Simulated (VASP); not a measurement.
## Ti2W3: single point with PBE

The system is Ti2W3.

```
Ti W
1.0
    -1.58420   -2.26864    0.00337
    -4.75912    2.27331   -0.00109
    -1.58189    0.01478  -11.23798
Ti W
4 6
Direct
  0.45030 0.44990 0.19948
  0.95005 0.94979 0.19949
  0.05004 0.05000 0.80057
  0.55039 0.55012 0.80050
  0.35029 0.35056 0.59847
  0.85015 0.85058 0.59848
  0.14864 0.14972 0.40151
  0.64876 0.64972 0.40149
  0.25072 0.24976 0.00003
  0.75067 0.74986 0.99997
```

- Program: VASP 6.6.1
- Task: single point
- Functional: PBE
- Potentials or basis: VASP PAW PBE potentials, release 64 (Ti_sv, W_sv)
- Cutoff: 520 eV
- k mesh: 8 × 4 × 2
- Occupations: gaussian, width 0.2 eV
- Spin: no spin polarisation

The pressure is 0.2 GPa. The largest force is 0.039 eV/Å and the band gap on the k mesh is zero (bands 66 and 67 overlap by 0.77 eV).

Forces on the atoms (eV/Å):
```
Ti   0.003  0.003 -0.001
Ti  -0.002  0.003 -0.001
Ti  -0.002 -0.001  0.008
Ti   0.003  0.001  0.001
W   -0.002 -0.005 -0.039
W   -0.003 -0.010 -0.038
W    0.000 -0.001  0.037
W    0.002  0.002  0.034
W   -0.003  0.006  0.003
W    0.003  0.002 -0.004
```

Stress tensor (GPa, compression positive):
```
 0.30 -0.05  0.03
-0.05  0.10  0.13
 0.03  0.13  0.20
```

Levels at points of the mesh, in eV from the Fermi level:
| k point | band 64 | band 65 | band 66 | band 67 | band 68 | band 69 |
| --- | --- | --- | --- | --- | --- | --- |
| (0.00, 0.00, 0.00) | 0.20 | 0.34 | 0.52 | 0.53 | 0.56 | 0.67 |
| (0.50, 0.00, 0.00) | -0.86 | -0.69 | -0.69 | 0.45 | 0.45 | 0.82 |
| (0.00, 0.50, 0.00) | -0.66 | -0.28 | -0.28 | -0.01 | 0.00 | 0.10 |
| (0.50, 0.50, 0.00) | 0.33 | 0.54 | 0.56 | 1.04 | 1.19 | 1.32 |
| (0.00, 0.00, 0.50) | 0.38 | 0.42 | 0.43 | 0.53 | 0.54 | 0.60 |
| (0.50, 0.00, 0.50) | -0.98 | -0.49 | -0.49 | 0.04 | 0.04 | 0.56 |
| (0.00, 0.50, 0.50) | -0.63 | -0.25 | -0.24 | -0.05 | -0.05 | 0.15 |
| (0.50, 0.50, 0.50) | 0.19 | 0.53 | 0.53 | 1.35 | 1.51 | 1.70 |

It took 14 min on 1 thread of AMD EPYC 9R45 96-Core Processor (Zen 5) (shared host), peak memory 0.46 GiB.

Caveat: spin-orbit coupling is left out, which moves the levels of the heavy elements.
